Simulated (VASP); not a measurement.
# GaN (P3m1) in VASP: notebook, part 2 of 3

VASP 6.6.1. The steps go on from the part before.

## (4) Relaxation of cell and atoms, PBEsol

INCAR reads:

```
  ALGO = Normal
  EDIFF = 1E-7
  EDIFFG = -0.01
  ENCUT = 600
  GGA = PS
  GGA_COMPAT = False
  IBRION = 2
  ISIF = 3
  ISMEAR = 0
  LASPH = True
  LCHARG = False
  LREAL = False
  LUSENCCL = False
  LWAVE = False
  NELM = 120
  NELMIN = 4
  NSW = 65
  PREC = Accurate
  SIGMA = 0.02
```

KPOINTS reads:

```
k-points
0
Gamma
  12 12 2
```

POSCAR reads:

```
GaN
1.0
    3.1826870465      0.0000000000      0.0000000000
   -1.5913435232      2.7562878346      0.0000000000
    0.0000000000      0.0000000000     23.3360985482
Ga N
9 9
Direct
    0.0000000000      0.0000000000      0.0000000000
    0.3333333333      0.6666666667      0.1111111111
    0.0000000000      0.0000000000      0.2222222222
    0.3333333333      0.6666666667      0.3333333333
    0.6666666667      0.3333333333      0.4444444444
    0.0000000000      0.0000000000      0.5555555556
    0.3333333333      0.6666666667      0.6666666667
    0.0000000000      0.0000000000      0.7777777778
    0.3333333333      0.6666666667      0.8888888889
    0.0000000000      0.0000000000      0.0833333333
    0.3333333333      0.6666666667      0.1944444444
    0.0000000000      0.0000000000      0.3055555556
    0.3333333333      0.6666666667      0.4166666667
    0.6666666667      0.3333333333      0.5277777778
    0.0000000000      0.0000000000      0.6388888889
    0.3333333333      0.6666666667      0.7500000000
    0.0000000000      0.0000000000      0.8611111111
    0.3333333333      0.6666666667      0.9722222222
```

Potentials or basis: VASP PAW PBE potentials, release 64 (Ga_d, N).

The run is started by

```
$ cat potpaw_PBE.64/Ga_d/POTCAR potpaw_PBE.64/N/POTCAR > POTCAR
$ mpirun -np 1 vasp_std > vasp.out
```

OUTCAR:

```text
EDIFF = 1E-7
   EDIFFG = -0.01
   ENCUT = 600
   GGA = PS
   IBRION = 2
   ISIF = 3
   ISMEAR = 0
   LASPH = True
   LREAL = False
   NELM = 120
   NELMIN = 4
   NSW = 65
   PREC = Accurate

 ion  position               nearest neighbor table
   1  0.000  0.000  0.000-  10 1.94  18 1.95  18 1.95  18 1.95
   2  0.333  0.667  0.111-  11 1.94  10 1.95  10 1.95  10 1.95
   3  0.000  0.000  0.222-  12 1.94  11 1.95  11 1.95  11 1.95
   4  0.333  0.667  0.333-  13 1.94  12 1.95  12 1.95  12 1.95
   5  0.667  0.333  0.444-  14 1.94  13 1.95  13 1.95  13 1.95
   6  0.000  0.000  0.556-  15 1.94  14 1.95  14 1.95  14 1.95
[... 10 lines left out ...]
  17  0.000  0.000  0.861-   8 1.94   9 1.95   9 1.95   9 1.95
  18  0.333  0.667  0.972-   9 1.94   1 1.95   1 1.95   1 1.95

  LATTYP: Found a hexagonal cell.
 ALAT       =     3.1826870465
 C/A-ratio  =     7.3322001841

  Lattice vectors:

 A1 = (   3.1826870465,   0.0000000000,   0.0000000000)
 A2 = (  -1.5913435232,   2.7562878346,   0.0000000000)
 A3 = (   0.0000000000,   0.0000000000,  23.3360985482)

Analysis of symmetry for initial positions (statically):
=====================================================================
 Subroutine PRICEL returns:
 Original cell was already a primitive cell.

 Routine SETGRP: Setting up the symmetry group for a
 hexagonal supercell.

 Subroutine GETGRP returns: Found  6 space group operations
 (whereof  6 operations were pure point group operations)
 out of a pool of 24 trial point group operations.

The static configuration has the point symmetry C_3v.

Analysis of symmetry for dynamics (positions and initial velocities):
=====================================================================
 Subroutine PRICEL returns:
 Original cell was already a primitive cell.

 Routine SETGRP: Setting up the symmetry group for a
 hexagonal supercell.

 Subroutine GETGRP returns: Found  6 space group operations
 (whereof  6 operations were pure point group operations)
 out of a pool of 24 trial point group operations.

The dynamic configuration has the point symmetry C_3v.

 Subroutine INISYM returns: Found  6 space group operations
 (whereof  6 operations are pure point group operations),
 and found     1 'primitive' translations

----------------------------------------------------------------------------------------

                                     Primitive cell

  volume of cell :     204.7136

  direct lattice vectors                    reciprocal lattice vectors
     3.182687046  0.000000000  0.000000000     0.314199915  0.181403406 -0.000000000
    -1.591343523  2.756287835  0.000000000     0.000000000  0.362806811  0.000000000
     0.000000000  0.000000000 23.336098548     0.000000000 -0.000000000  0.042852064

  length of vectors
     3.182687046  3.182687047 23.336098548     0.362806811  0.362806811  0.042852064

  position of ions in fractional coordinates (direct lattice)
     0.000000000  0.000000000  0.000000000
     0.333333333  0.666666667  0.111111111
     0.000000000  0.000000000  0.222222222
     0.333333333  0.666666667  0.333333333
     0.666666667  0.333333333  0.444444444
     0.000000000  0.000000000  0.555555556
[... 85 lines left out ...]
  0.333333  0.000000  0.500000      6.000000
 [... further k-points ...]
   k-points           NKPTS =     38   k-points in BZ     NKDIM =     38   number of bands    NBANDS=     97
   number of dos      NEDOS =    301   number of ions     NIONS =     18
   total plane-waves  NPLWV = 150528
   dimension x,y,z NGX =    28 NGY =   28 NGZ =  192
   dimension x,y,z NGXF=    56 NGYF=   56 NGZF=  384
   ions per type =               9   9
   NGX,Y,Z   is equivalent  to a cutoff of  14.63, 14.63, 13.68 a.u.
   NGXF,Y,Z  is equivalent  to a cutoff of  29.25, 29.25, 27.36 a.u.
 SYSTEM =  unknown system
   PREC   = accura    normal or accurate (medium, high low for compatibility)
   ISTART =      0    job   : 0-new  1-cont  2-samecut
   ICHARG =      2    charge: 1-file 2-atom 10-const
   ISPIN  =      1    spin polarized calculation?
   LNONCOLLINEAR =      F non collinear calculations
   LSORBIT =      F    spin-orbit coupling
   LASPH  =      T    aspherical Exc in radial PAW
   ENCUT  =  600.0 eV  44.10 Ry    6.64 a.u.   6.36  6.36 46.61*2*pi/ulx,y,z
   NELM   =    120;   NELMIN=  4; NELMDL= -5     # of ELM steps
   EDIFF  = 0.1E-06   stopping-criterion for ELM
   LREAL  =      F    real-space projection
   EDIFFG = -.1E-01   stopping-criterion for IOM
   NSW    =     65    number of steps for IOM
   IBRION =      2    ionic relax: 0-MD 1-quasi-New 2-CG
   NFREE  =      1    steps in history (QN), initial steepest desc. (CG)
   ISIF   =      3    stress and relaxation
   ISYM   =      2    0-nonsym 1-usesym 2-fastsym
   POTIM  = 0.5000    time-step for ionic-motion
   TEBEG  =    0.0;   TEEND  =   0.0 temperature during run
   PSTRESS=    0.0 pullay stress
   NELECT =     162.0000    total number of electrons
   NUPDOWN=      -1.0000    fix difference up-down
   EMIN   =  10.00;   EMAX   =-10.00  energy-range for DOS
   EFERMI =   0.00;   METHOD = LEGACY
   ISMEAR =     0;   SIGMA  =   0.02  broadening in eV -4-tet -1-fermi 0-gaus
   EFERMI_NEDOS =   21; number of points for ismear=-14 and -15
   IALGO  =     38    algorithm
   IMIX   =      4    mixing-type and parameters
     AMIX     =   0.40;   BMIX     =  1.00
     AMIX_MAG =   1.60;   BMIX_MAG =  1.00
  volume/ion in A,a.u.               =      11.37        76.75
  Fermi-wavevector in a.u.,A,eV,Ry     =   1.514250  2.861518 31.197521  2.292953
  Thomas-Fermi vector in A             =   2.623933
   LORBIT       =      0    0 simple, 1 ext, 2 COOP (PROOUT), +10 PAW based schemes
   GGA     = PS    functional components
   LHFCALC =     F    Hartree Fock is set to
   AEXX    =    0.0000 exact exchange contribution
   IVDW    =     0    specifies the selected vdW correction
   LEPSILON=     F    determine dielectric tensor
   LRPA    =     F    only Hartree local field effects (RPA)
 conjugate gradient relaxation of ions
 non-spin polarized calculation
 Gauss-broadening in eV      SIGMA  =   0.02
  energy-cutoff  :      600.00
  volume of cell :      204.71
 maximum number of plane-waves:      6881
 NGX is ok and might be reduce to    28
   NGX = 13   NGY = 13   NGZ = 93

--------------------------------------- Ionic step        1  -------------------------------------------

 number of electron     162.0000006 magnetization

 Free energy of the ion-electron system (eV)
  ---------------------------------------------------
  ext. energy  EPLUGINS =         0.00000000
  ---------------------------------------------------
  free energy    TOTEN  =      -118.18880226 eV

  energy without entropy =     -118.18880226  energy(sigma->0) =     -118.18880226

------------------------ aborting loop because EDIFF is reached ----------------------------------------

  FORCE on cell =-STRESS in cart. coord.  units (eV):
  Direction    XX          YY          ZZ          XY          YZ          ZX
  --------------------------------------------------------------------------------------
  -------------------------------------------------------------------------------------
  Total       -0.8781341     -0.8781341      0.2793630     -0.0000000     -0.0000000      0.0000000
  in kB       -6.8726574     -6.8726574      2.1864154     -0.0000000     -0.0000000      0.0000000
  external PRESSURE =      -3.8529664 kB  Pullay stress =       0.0000000 kB
[... 143 lines left out ...]
--------------------------------------- Ionic step        4  -------------------------------------------

 number of electron     162.0000007 magnetization

 Free energy of the ion-electron system (eV)
  ---------------------------------------------------
  ext. energy  EPLUGINS =         0.00000000
  ---------------------------------------------------
  free energy    TOTEN  =      -118.19141355 eV

  energy without entropy =     -118.19141355  energy(sigma->0) =     -118.19141355

 E-fermi :   5.4276     XC(G=0): -11.9414

 val. band max:        5.2678258195   @ k =   0.0000   0.0000   0.0000
 cond. band min:       7.0885137895   @ k =   0.0000   0.0000   0.0000
 fundamental gap:      1.8206879700
 Fermi energy:         5.4276429504

 k-point     1 :       0.0000    0.0000    0.0000
  band No.  band energies     occupation
      1     -10.7890      2.00000
      2     -10.6364      2.00000
      3     -10.6147      2.00000
      4     -10.2846      2.00000
      5     -10.2812      2.00000
      6      -9.9694      2.00000
[... 2293 lines left out ...]
     92      12.3021      0.00000
     93      12.4471      0.00000

 [... further k-points ...]

 [bands above 93 left out]

------------------------ aborting loop because EDIFF is reached ----------------------------------------

  FORCE on cell =-STRESS in cart. coord.  units (eV):
  Direction    XX          YY          ZZ          XY          YZ          ZX
  --------------------------------------------------------------------------------------
  -------------------------------------------------------------------------------------
  Total        0.0249097      0.0249097     -0.0714924      0.0000000      0.0000000      0.0000000
  in kB        0.1953495      0.1953495     -0.5606663      0.0000000      0.0000000      0.0000000
  external PRESSURE =      -0.0566558 kB  Pullay stress =       0.0000000 kB
[... 33 lines left out ...]
  FREE ENERGIE OF THE ION-ELECTRON SYSTEM (eV)
  ---------------------------------------------------
  free  energy   TOTEN  =      -118.1914135545 eV

  energy  without entropy=     -118.1914135545  energy(sigma->0) =     -118.19141355

 reached required accuracy - stopping structural energy minimisation
```

Run time: 23 min. Hardware: 1 × NVIDIA H100 80GB with 1 thread of AMD EPYC 7R13 (Zen 3), shared host; peak memory 1.8 GiB.

What came out:

```yaml
Free_energy: -118.1914 eV
Relaxed_volume: 11.35 Å³/atom
Relaxed_cell: a = 3.179 Å, b = 3.179 Å, c = 23.340 Å, α = 90.00°, β = 90.00°, γ = 120.00°
Space_group_after_relaxing_to_0.05_Å: P3m1 (No. 156)
Energy_gained_by_relaxing: 0.1 meV/atom
Ionic_steps: 4
Pressure_after_relaxing: 0.0 GPa
Largest_force_after_relaxing: 0.009 eV/Å
Band_gap_on_the_k_mesh: 1.82 eV, direct
```

Forces on the atoms (eV/Å):
```
Ga   0.000  0.000 -0.002
Ga   0.000  0.000 -0.002
Ga   0.000  0.000 -0.005
Ga   0.000  0.000 -0.008
Ga   0.000  0.000 -0.009
Ga   0.000  0.000 -0.001
Ga   0.000  0.000  0.002
Ga   0.000  0.000  0.003
Ga   0.000  0.000 -0.002
N    0.000  0.000  0.002
N    0.000  0.000  0.004
N    0.000  0.000  0.001
N    0.000  0.000 -0.001
N    0.000  0.000  0.001
N    0.000  0.000  0.005
N    0.000  0.000  0.007
N    0.000  0.000  0.003
N    0.000  0.000  0.002
```

Step by step:
| step | energy change (eV) | largest force (eV/Å) | pressure (GPa) | volume (Å³) |
| --- | --- | --- | --- | --- |
| 1 | 0.0000 | 0.1123 | -0.39 | 204.71 |
| 2 | -0.0009 | 0.0685 | 0.37 | 203.90 |
| 3 | -0.0025 | 0.0191 | 0.02 | 204.26 |
| 4 | -0.0026 | 0.0086 | -0.01 | 204.30 |

Final structure:
```
Ga N
1.0
     3.17919    0.00000    0.00000
    -1.58960    2.75326    0.00000
     0.00000    0.00000   23.34001
Ga N
9 9
Direct
  0.00000 0.00000 0.99990
  0.33333 0.66667 0.11101
  0.00000 0.00000 0.22214
  0.33333 0.66667 0.33317
  0.66667 0.33333 0.44433
  0.00000 0.00000 0.55544
  0.33333 0.66667 0.66662
  0.00000 0.00000 0.77768
  0.33333 0.66667 0.88879
  0.00000 0.00000 0.08343
  0.33333 0.66667 0.19454
  0.00000 0.00000 0.30567
  0.33333 0.66667 0.41676
  0.66667 0.33333 0.52789
  0.00000 0.00000 0.63898
  0.33333 0.66667 0.75012
  0.00000 0.00000 0.86121
  0.33333 0.66667 0.97232
```

Caveat: the PAW data sets were made with another functional, which shifts forces and pressure a little. A k mesh can miss the band edges.

(Continued in part 3 of 3.)
